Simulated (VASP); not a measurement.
```
KCl
1.0
    0.00000     3.14187     3.14187
    3.14187     0.00000     3.14187
    3.14187     3.14187     0.00000
K Cl
1 1
Direct
  0.99907   0.99961   0.99974
  0.50093   0.50039   0.50026
```

Method: PBE GGA, VASP's PBE PAW potentials (set 64) (plane waves; VASP). Numerical set-up: 300 eV cut-off, 5×5×5 Γ-centred mesh, Gaussian smearing of 0.010 eV, potentials K_sv Cl.

Q: Estimate the energy per atom (σ→0), band gap (on the k-mesh) with the smallest direct gap where there is one.

A: 
| Item | Result |
|---|---|
| band gap (on the k-mesh) | 5.20 eV |
| smallest direct gap (on the k-mesh) | 5.20 eV |
| energy per atom (σ→0) | -3.400 eV/atom |

The absolute energy has meaning only against runs of the same code, potentials and settings.

The structure comes from a computed database's KCl entry; how it stands against other phases isn't given here. The cell was not relaxed at this level, atoms are displaced from their ideal sites.
